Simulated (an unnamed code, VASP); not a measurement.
# Cross-check of TePtSe between VASP and the unnamed code, part 2 of 3

Aim: how closely do two programs agree when they are given the same cell, functional and k mesh? The cell is taken from a series of runs on this material, whose earlier steps may have relaxed, scaled, displaced or heated it; both programs get it as it stands.

VASP 6.6.1 and the unnamed code.

So far: The structure; the unnamed code: zone-centre phonons, PBEsol, pair 1.

## 3. VASP: zone-centre phonons, PBEsol, pair 1

Level of this step: PBEsol; plane waves and PAW (Pt, Se, Te) (VASP).

The same cell, functional and mesh now go to VASP, with its own data sets.

Lines of VASP's logs that name or quote its potential files are left out.

INCAR

```
SYSTEM = TePtSe
PREC = Accurate
ENCUT = 500
EDIFF = 1E-08
NELM = 120
ISMEAR = 0
SIGMA = 0.01
LREAL = .FALSE.
ALGO = Normal
GGA = PS
NBANDS = 17
LASPH = .TRUE.
LORBIT = 11
LWAVE = .FALSE.
LCHARG = .FALSE.
ISIF = 2
IBRION = 8
GGA_COMPAT = .FALSE.
EFERMI = MIDGAP
NELMDL = -8
KPAR = 2
```

POSCAR

```
TePtSe
1.0
    3.7253674149      0.0000000000      0.0000000000
   -1.8626837075      3.2262628198      0.0000000000
    0.0000000000      0.0000000000     30.0000000000
Pt Se Te
1 1 1
Direct
    0.0000000000      0.0000000000      0.3338273389
    0.3333333333      0.6666666667      0.3782001544
    0.6666666667      0.3333333333      0.2846391733
```

KPOINTS

```
Automatic mesh
0
Gamma
9 9 1
0 0 0
```

Potentials, in the order of the species: Pt, Se and Te (PBE family, release 64).

Started as:

```bash
> mpirun -np 2 vasp_std
```

Numbers of over 12 decimals in the logs are rounded to 6 here.

Log:

```text
[banner, memory and clock lines left out]
running    2 mpi-ranks, on    1 nodes
 distrk:  each k-point on    1 cores,    2 groups
 distr:  one band on    1 cores,    1 groups

 POSCAR found type information on POSCAR PtSeTe
 POSCAR found :  3 types and       3 ions
|                                                                             |
|               ----> ADVICE to this user running VASP <----                  |
|                                                                             |
|     You enforced a specific xc type in the INCAR file but a different       |
|     [... a line on the potential file left out ...]
|     I HOPE YOU KNOW WHAT YOU ARE DOING!                                     |
|                                                                             |

 LDA part: xc-table for (Slater+PW92), standard interpolation
 POSCAR, INCAR and KPOINTS ok, starting setup
 FFT: planning ... GRIDC
 FFT: planning ... GRID_SOFT
 FFT: planning ... GRID
 WAVECAR not read
 entering main loop
       N       E                     dE             d eps       ncg     rms          rms(c)
DAV:   1     0.166790684144E+03    0.16679E+03   -0.65330E+03   408   0.871E+02
DAV:   2     0.238264494342E+01   -0.16441E+03   -0.15610E+03   665   0.152E+02
DAV:   3    -0.157597809024E+02   -0.18142E+02   -0.18032E+02   546   0.642E+01
DAV:   4    -0.160275263720E+02   -0.26775E+00   -0.26744E+00   548   0.955E+00
DAV:   5    -0.160344939070E+02   -0.69675E-02   -0.69673E-02   669   0.144E+00
DAV:   6    -0.160345274403E+02   -0.33533E-04   -0.33532E-04   557   0.976E-02
DAV:   7    -0.160345289229E+02   -0.14826E-05   -0.14826E-05   651   0.169E-02
DAV:   8    -0.160345289348E+02   -0.11937E-07   -0.11895E-07   548   0.148E-03    0.135E+01
DAV:   9    -0.154052234242E+02    0.62931E+00   -0.38246E+00   552   0.176E+01    0.792E+00
DAV:  10    -0.153081428180E+02    0.97081E-01   -0.13306E+00   471   0.103E+01    0.299E+00
DAV:  11    -0.152353616926E+02    0.72781E-01   -0.16336E-01   519   0.388E+00    0.685E-01
DAV:  12    -0.152331022007E+02    0.22595E-02   -0.37752E-02   548   0.149E+00    0.255E-01
DAV:  13    -0.152330130370E+02    0.89164E-04   -0.18675E-03   573   0.321E-01    0.217E-01
DAV:  14    -0.152331627339E+02   -0.14970E-03   -0.56759E-04   512   0.124E-01    0.131E-01
[...]
DAV:  26    -0.152331100923E+02   -0.10892E-05   -0.10431E-08   460   0.535E-04    0.134E-03
DAV:  27    -0.152331111181E+02   -0.10259E-05   -0.20682E-08   448   0.437E-04    0.959E-05
DAV:  28    -0.152331114270E+02   -0.30886E-06   -0.20539E-09   450   0.244E-04    0.384E-04
DAV:  29    -0.152331118053E+02   -0.37827E-06   -0.40985E-09   419   0.196E-04    0.105E-04
DAV:  30    -0.152331119393E+02   -0.13407E-06   -0.38759E-10   426   0.765E-05    0.579E-05
DAV:  31    -0.152331120298E+02   -0.90430E-07   -0.47326E-10   394   0.121E-04    0.840E-05
DAV:  32    -0.152331120482E+02   -0.18454E-07    0.35827E-10   424   0.509E-05    0.178E-05
DAV:  33    -0.152331120566E+02   -0.84174E-08    0.44781E-10   402   0.182E-05
   1 F= -.15233112E+02 E0= -.15233112E+02  d E =0.000000E+00
 Linear response reoptimize wavefunctions to high precision
DAV:   1    -0.152331120589E+02   -0.22951E-08    0.46938E-10   417   0.106E-05
DAV:   2    -0.152331120590E+02   -0.67303E-10    0.48292E-10   392   0.236E-06
 Linear response DOF=           6
 Linear response progress:
  Degree of freedom:   1/  6
       N       E                     dE             d eps       ncg     rms          rms(c)
RMM:   1    -0.253538597122E+00   -0.25354E+00   -0.24623E-01  2551   0.333E+00
RMM:   2    -0.247943989826E+00    0.55946E-02   -0.74377E-03  2148   0.509E-01    0.206E-01
RMM:   3    -0.247772915092E+00    0.17107E-03   -0.46764E-04  2146   0.132E-01    0.123E-01
RMM:   4    -0.248307124263E+00   -0.53421E-03   -0.75322E-04  2249   0.150E-01    0.222E-02
RMM:   5    -0.248268192848E+00    0.38931E-04   -0.52621E-05  2279   0.447E-02    0.928E-03
RMM:   6    -0.248269817479E+00   -0.16246E-05   -0.52985E-06  2344   0.133E-02    0.195E-03
RMM:   7    -0.248254703261E+00    0.15114E-04   -0.12470E-06  2439   0.575E-03    0.129E-03
RMM:   8    -0.248243025786E+00    0.11677E-04   -0.83970E-07  2408   0.258E-03    0.265E-04
RMM:   9    -0.248243154984E+00   -0.12920E-06   -0.44833E-07  2525   0.604E-04    0.147E-04
RMM:  10    -0.248243902864E+00   -0.74788E-06   -0.49674E-08  2512   0.242E-04    0.318E-05
RMM:  11    -0.248244199885E+00   -0.29702E-06   -0.28701E-08  2576   0.842E-05    0.101E-05
RMM:  12    -0.248244256486E+00   -0.56601E-07    0.53808E-09  2518   0.321E-05    0.466E-06
RMM:  13    -0.248244280771E+00   -0.24286E-07   -0.21871E-08  2555   0.226E-05    0.268E-06
RMM:  14    -0.248244279935E+00    0.83615E-09   -0.20987E-08  2516   0.182E-05    0.150E-06
 first order change of Fermi-energy  -0.24086E-01
 force on displaced ion       1 direction 1 : -16.027  -0.000   0.000
 Linear response progress:
  Degree of freedom:   2/  6
       N       E                     dE             d eps       ncg     rms          rms(c)
RMM:   1    -0.291440311969E+00   -0.29144E+00   -0.24878E-01   773   0.333E+00
RMM:   2    -0.285487838206E+00    0.59525E-02   -0.74836E-03   643   0.531E-01    0.222E-01
RMM:   3    -0.285307999705E+00    0.17984E-03   -0.70393E-04   689   0.151E-01    0.129E-01
[...]
RMM:  20    -0.285743923063E+00   -0.90146E-08   -0.23879E-09   692   0.176E-05    0.509E-07
 first order change of Fermi-energy   0.25432E+00
 force on displaced ion       1 direction 3 :  -0.000   0.000 -15.690
 Linear response progress:
  Degree of freedom:   3/  6
       N       E                     dE             d eps       ncg     rms          rms(c)
RMM:   1    -0.760653271516E-01   -0.76065E-01    0.63682E-02  3355   0.148E+00
RMM:   2    -0.753282499309E-01    0.73708E-03   -0.26642E-03  2202   0.253E-01    0.107E-01
RMM:   3    -0.753225551783E-01    0.56948E-05   -0.11777E-04  2311   0.548E-02    0.607E-02
RMM:   4    -0.753546743488E-01   -0.32119E-04   -0.30750E-05  2358   0.336E-02    0.612E-03
RMM:   5    -0.753481046232E-01    0.65697E-05   -0.95482E-07  2474   0.613E-03    0.222E-03
RMM:   6    -0.753421664755E-01    0.59381E-05   -0.21652E-07  2500   0.230E-03    0.427E-04
RMM:   7    -0.753426729197E-01   -0.50644E-06   -0.31193E-08  2519   0.667E-04    0.140E-04
RMM:   8    -0.753428519635E-01   -0.17904E-06   -0.46548E-08  2560   0.218E-04    0.620E-05
RMM:   9    -0.753428277478E-01    0.24216E-07   -0.20967E-08  2524   0.936E-05    0.291E-05
RMM:  10    -0.753428131034E-01    0.14644E-07   -0.33309E-08  2486   0.629E-05    0.714E-06
RMM:  11    -0.753428284618E-01   -0.15358E-07   -0.56174E-08  2607   0.294E-05    0.373E-06
RMM:  12    -0.753428411214E-01   -0.12660E-07   -0.67576E-08  2497   0.224E-05    0.178E-06
RMM:  13    -0.753428486305E-01   -0.75090E-08   -0.41337E-08  2408   0.208E-05    0.522E-07
 first order change of Fermi-energy   0.35382E+00
 force on displaced ion       2 direction 1 :  -7.712  -0.001   0.000
 Linear response progress:
  Degree of freedom:   4/  6
       N       E                     dE             d eps       ncg     rms          rms(c)
RMM:   1    -0.115079834569E+00   -0.11508E+00    0.60354E-02   915   0.141E+00
RMM:   2    -0.114229868066E+00    0.84997E-03   -0.23203E-03   663   0.250E-01    0.181E-01
RMM:   3    -0.114037405806E+00    0.19246E-03   -0.17049E-04   722   0.607E-02    0.113E-01
RMM:   4    -0.113995750341E+00    0.41655E-04   -0.18154E-04   730   0.613E-02    0.349E-02
RMM:   5    -0.113951245887E+00    0.44504E-04   -0.47972E-05   726   0.294E-02    0.941E-03
RMM:   6    -0.113968485536E+00   -0.17240E-04   -0.18156E-06   711   0.743E-03    0.403E-03
RMM:   7    -0.113973817144E+00   -0.53316E-05   -0.32077E-07   733   0.248E-03    0.109E-03
RMM:   8    -0.113974798204E+00   -0.98106E-06   -0.45490E-08   734   0.103E-03    0.848E-04
RMM:   9    -0.113975833244E+00   -0.10350E-05   -0.39160E-08   730   0.102E-03    0.375E-04
RMM:  10    -0.113978542301E+00   -0.27091E-05   -0.62846E-09   723   0.416E-04    0.180E-04
RMM:  11    -0.113981794821E+00   -0.32525E-05    0.18020E-08   735   0.451E-04    0.103E-04
RMM:  12    -0.113983329140E+00   -0.15343E-05   -0.21683E-07   772   0.352E-04    0.501E-05
RMM:  13    -0.113983899934E+00   -0.57079E-06    0.10649E-07   766   0.165E-04    0.296E-05
RMM:  14    -0.113983976214E+00   -0.76280E-07    0.90824E-08   782   0.162E-04    0.161E-05
RMM:  15    -0.113983974501E+00    0.17121E-08   -0.44053E-08   779   0.591E-05    0.138E-05
 first order change of Fermi-energy  -0.16283E+00
 force on displaced ion       2 direction 3 :  -0.000  -0.000  -9.849
 Linear response progress:
  Degree of freedom:   5/  6
       N       E                     dE             d eps       ncg     rms          rms(c)
RMM:   1    -0.399274203452E-01   -0.39927E-01    0.28441E-02  3445   0.104E+00
RMM:   2    -0.396416674774E-01    0.28575E-03   -0.19423E-03  2295   0.214E-01    0.881E-02
RMM:   3    -0.396013948850E-01    0.40273E-04   -0.88877E-05  2250   0.528E-02    0.556E-02
RMM:   4    -0.395657018866E-01    0.35693E-04   -0.25589E-05  2360   0.292E-02    0.683E-03
RMM:   5    -0.395572034072E-01    0.84985E-05   -0.12164E-06  2495   0.619E-03    0.339E-03
RMM:   6    -0.395503029228E-01    0.69005E-05   -0.27536E-07  2494   0.268E-03    0.108E-03
RMM:   7    -0.395497998853E-01    0.50304E-06   -0.10399E-07  2525   0.676E-04    0.570E-04
RMM:   8    -0.395496445897E-01    0.15530E-06   -0.14373E-07  2542   0.248E-04    0.235E-04
RMM:   9    -0.395495890307E-01    0.55559E-07   -0.47861E-08  2539   0.955E-05    0.881E-05
RMM:  10    -0.395495832271E-01    0.58036E-08   -0.31013E-08  2512   0.526E-05    0.205E-05
 first order change of Fermi-energy  -0.32956E+00
 force on displaced ion       3 direction 1 :  -8.940   0.000  -0.000
 Linear response progress:
  Degree of freedom:   6/  6
       N       E                     dE             d eps       ncg     rms          rms(c)
RMM:   1    -0.808677828243E-01   -0.80868E-01    0.31142E-02   942   0.105E+00
RMM:   2    -0.799988998563E-01    0.86888E-03   -0.15327E-03   676   0.215E-01    0.156E-01
RMM:   3    -0.798041468928E-01    0.19475E-03   -0.16601E-04   713   0.651E-02    0.102E-01
RMM:   4    -0.797544504470E-01    0.49696E-04   -0.18214E-04   741   0.574E-02    0.428E-02
RMM:   5    -0.796988213079E-01    0.55629E-04   -0.51631E-05   727   0.304E-02    0.135E-02
RMM:   6    -0.797105722470E-01   -0.11751E-04   -0.34672E-06   728   0.106E-02    0.730E-03
RMM:   7    -0.797152096178E-01   -0.46374E-05   -0.74228E-07   736   0.417E-03    0.175E-03
RMM:   8    -0.797170879266E-01   -0.18783E-05   -0.12667E-07   733   0.173E-03    0.137E-03
RMM:   9    -0.797190792174E-01   -0.19913E-05   -0.97419E-08   737   0.152E-03    0.718E-04
RMM:  10    -0.797211250747E-01   -0.20459E-05   -0.11385E-08   719   0.422E-04    0.463E-04
RMM:  11    -0.797255652022E-01   -0.44401E-05   -0.50609E-08   749   0.699E-04    0.162E-04
RMM:  12    -0.797275606356E-01   -0.19954E-05    0.51203E-07   769   0.386E-04    0.159E-04
RMM:  13    -0.797287395518E-01   -0.11789E-05    0.16145E-07   773   0.314E-04    0.618E-05
RMM:  14    -0.797287729122E-01   -0.33360E-07    0.10697E-07   781   0.108E-04    0.337E-05
RMM:  15    -0.797288489804E-01   -0.76068E-07   -0.20651E-07   804   0.162E-04    0.220E-05
RMM:  16    -0.797288647943E-01   -0.15814E-07   -0.30007E-07   784   0.506E-05    0.234E-05
RMM:  17    -0.797289123441E-01   -0.47550E-07   -0.66367E-08   803   0.583E-05    0.510E-06
RMM:  18    -0.797289359654E-01   -0.23621E-07    0.46452E-08   791   0.351E-05    0.696E-06
RMM:  19    -0.797289413386E-01   -0.53732E-08    0.30379E-08   727   0.220E-05    0.272E-06
 first order change of Fermi-energy  -0.13224E+00
 force on displaced ion       3 direction 3 :   0.000  -0.000 -10.126
 Linear response finished
```

Parts of OUTCAR (step 3):

```text
ion  position               nearest neighbor table
   1  0.000  0.000  0.334-   2 2.53   2 2.53   2 2.53   3 2.61   3 2.61   3 2.61
   2  0.333  0.667  0.378-   1 2.53   1 2.53   1 2.53
   3  0.667  0.333  0.285-   1 2.61   1 2.61   1 2.61

  LATTYP: Found a hexagonal cell.
 ALAT       =     3.7253674149
 C/A-ratio  =     8.0528969787

 Subroutine GETGRP returns: Found  6 space group operations
 (whereof  6 operations were pure point group operations)

The static configuration has the point symmetry C_3v.

 Found     12 irreducible k-points:

   k-points           NKPTS =     12   k-points in BZ     NKDIM =     12   number of bands    NBANDS=     17

   dimension x,y,z NGX =    28 NGY =   28 NGZ =  224
   dimension x,y,z NGXF=    56 NGYF=   56 NGZF=  448

   ENCUT  =  500.0 eV  36.75 Ry    6.06 a.u.   6.79  6.79 54.70*2*pi/ulx,y,z

   NELECT =      22.0000    total number of electrons

 k-points in reciprocal lattice and weights: Automatic mesh
   0.00000000  0.00000000  0.00000000       0.012
   0.11111111  0.00000000  0.00000000       0.074
   0.22222222  0.00000000  0.00000000       0.074
   0.33333333  0.00000000  0.00000000       0.074
   0.44444444  0.00000000  0.00000000       0.074
   0.11111111  0.11111111  0.00000000       0.074
   0.22222222  0.11111111  0.00000000       0.148
   0.33333333  0.11111111  0.00000000       0.148
   0.44444444  0.11111111  0.00000000       0.074
   0.22222222  0.22222222  0.00000000       0.074
   0.33333333  0.22222222  0.00000000       0.148
   0.33333333  0.33333333  0.00000000       0.025

 average (electrostatic) potential at core
       1 -77.0919       2 -60.9434       3 -97.1644

  Total        2.0720577      2.0720577     -0.0089518     -0.0000000      0.0000000     -0.0000000
  in kB        9.2070886      9.2070886     -0.0397768     -0.0000000      0.0000000     -0.0000000
  external PRESSURE =       6.1248001 kB  Pullay stress =       0.0000000 kB

  energy-cutoff  :      500.00
  volume of cell :      360.57
      direct lattice vectors                 reciprocal lattice vectors
     3.725367415  0.000000000  0.000000000     0.268429899  0.154978075  0.000000000
    -1.862683708  3.226262820  0.000000000     0.000000000  0.309956149  0.000000000
     0.000000000  0.000000000 30.000000000     0.000000000  0.000000000  0.033333333

 POSITION                                       TOTAL-FORCE (eV/Angst)
 -----------------------------------------------------------------------------------
      0.00000      0.00000     10.01482         0.000000     -0.000000     -0.010957
     -0.00000      2.15084     11.34600        -0.000000      0.000000      0.007961
      1.86268      1.07542      8.53918         0.000000      0.000000      0.002997
 -----------------------------------------------------------------------------------
    total drift:                               -0.000000      0.000000      0.000170

 Eigenvectors and eigenvalues of the dynamical matrix
 ----------------------------------------------------

   1 f  =    6.453787 THz    40.550339 2PiTHz  215.275158 cm-1    26.690706 meV
             X         Y         Z           dx          dy          dz
      0.000000  0.000000 10.014820     0.000000   -0.000000    0.621241
     -0.000000  2.150842 11.346005    -0.000000    0.000000   -0.765859
      1.862684  1.075421  8.539175    -0.000000    0.000000   -0.165891

   2 f  =    6.335127 THz    39.804775 2PiTHz  211.317081 cm-1    26.199967 meV
             X         Y         Z           dx          dy          dz
      0.000000  0.000000 10.014820    -0.222225    0.660046    0.000000
     -0.000000  2.150842 11.346005     0.193312   -0.574169   -0.000000
      1.862684  1.075421  8.539175     0.122719   -0.364495   -0.000000

   3 f  =    6.335127 THz    39.804775 2PiTHz  211.317081 cm-1    26.199967 meV
             X         Y         Z           dx          dy          dz
      0.000000  0.000000 10.014820     0.660046    0.222225   -0.000000
     -0.000000  2.150842 11.346005    -0.574169   -0.193312    0.000000
      1.862684  1.075421  8.539175    -0.364495   -0.122719    0.000000

   4 f  =    5.280636 THz    33.179214 2PiTHz  176.143054 cm-1    21.838946 meV
             X         Y         Z           dx          dy          dz
      0.000000  0.000000 10.014820    -0.000000    0.000000   -0.358383
     -0.000000  2.150842 11.346005     0.000000   -0.000000   -0.465942
      1.862684  1.075421  8.539175    -0.000000    0.000000    0.808986

   5 f  =    4.575712 THz    28.750043 2PiTHz  152.629307 cm-1    18.923614 meV
             X         Y         Z           dx          dy          dz
      0.000000  0.000000 10.014820    -0.054582    0.162111   -0.000000
     -0.000000  2.150842 11.346005    -0.210812    0.626118   -0.000000
      1.862684  1.075421  8.539175     0.233240   -0.692730    0.000000

   6 f  =    4.575712 THz    28.750043 2PiTHz  152.629307 cm-1    18.923614 meV
             X         Y         Z           dx          dy          dz
      0.000000  0.000000 10.014820    -0.162111   -0.054582    0.000000
     -0.000000  2.150842 11.346005    -0.626118   -0.210812   -0.000000
      1.862684  1.075421  8.539175     0.692730    0.233240    0.000000

   7 f/i=    0.000685 THz     0.004305 2PiTHz    0.022853 cm-1     0.002833 meV
             X         Y         Z           dx          dy          dz
      0.000000  0.000000 10.014820     0.693968    0.064064    0.000000
     -0.000000  2.150842 11.346005     0.441402    0.040748    0.000000
      1.862684  1.075421  8.539175     0.561358    0.051822    0.000000

   8 f/i=    0.000685 THz     0.004305 2PiTHz    0.022853 cm-1     0.002833 meV
             X         Y         Z           dx          dy          dz
      0.000000  0.000000 10.014820    -0.064064    0.693968   -0.000000
     -0.000000  2.150842 11.346005    -0.040748    0.441402   -0.000000
      1.862684  1.075421  8.539175    -0.051822    0.561358   -0.000000

   9 f/i=    0.002137 THz     0.013429 2PiTHz    0.071293 cm-1     0.008839 meV
             X         Y         Z           dx          dy          dz
      0.000000  0.000000 10.014820    -0.000000    0.000000    0.696865
     -0.000000  2.150842 11.346005    -0.000000    0.000000    0.443123
      1.862684  1.075421  8.539175    -0.000000    0.000000    0.563934

 ELASTIC MODULI CONTR FROM IONIC RELAXATION (kBar)
 Direction    XX          YY          ZZ          XY          YZ          ZX
 --------------------------------------------------------------------------------
 XX        -193.6437    -92.1055   -173.8276      0.0000     88.3137     -0.0000
 YY         -92.1055   -193.6437   -173.8276      0.0000    -88.3137      0.0000
 ZZ        -173.8276   -173.8276   -212.6909      0.0000     -0.0000      0.0000
 XY           0.0000      0.0000      0.0000    -50.7691      0.0000     83.7075
 YZ          88.3137    -88.3137     -0.0000      0.0000   -153.8418      0.0000
 ZX          -0.0000      0.0000      0.0000     83.7075      0.0000   -138.2338
 --------------------------------------------------------------------------------
```

## 4. Differences

Known differences besides the potentials themselves: fixed occupations in the unnamed code, narrow Gaussian smearing in VASP; the unnamed code cuts the interaction across the vacuum, VASP repeats the sheet without a dipole correction; the data sets hold 50 valence electrons in the unnamed code (on its PAW soft_1 files) and 22 in VASP; the cutoff is 420 eV in the unnamed code and 500 eV in VASP; the unnamed code makes its cores anew for this functional, VASP keeps those of its PBE data sets. Total energies have different zeros and are not compared.

The two programs side by side:

```csv
quantity,unnamed code,VASP,difference
optical mode 1 to 2 (cm⁻¹),152.6,152.6,-0.04 %
optical mode 3 (cm⁻¹),175.7,176.1,-0.26 %
optical mode 4 to 5 (cm⁻¹),210.8,211.3,-0.24 %
optical mode 6 (cm⁻¹),214.7,215.3,-0.28 %
```

Modes are paired by rising frequency, not by their patterns, so a pair may set unlike modes beside each other; they are those without the splitting of longitudinal modes. Where the cell holds vacuum, a pressure given here is an average over it and none of the material.

[end of part 2 of 3]

[Lines on the potential files, build, host, timing and source positions are cut from VASP's logs without a mark.]

[Logs are printed without paths, hosts, clocks, repeated set-up lines and the standing remarks that a program may print on its own settings, such as how far it seeks lower states.]

[Hosts, paths, dates, database ids (printed as entryN), source tags and the programs' standing remarks are cut or masked in the printed files.]

[VASP runs that did not converge can be left out without a line of their own.]
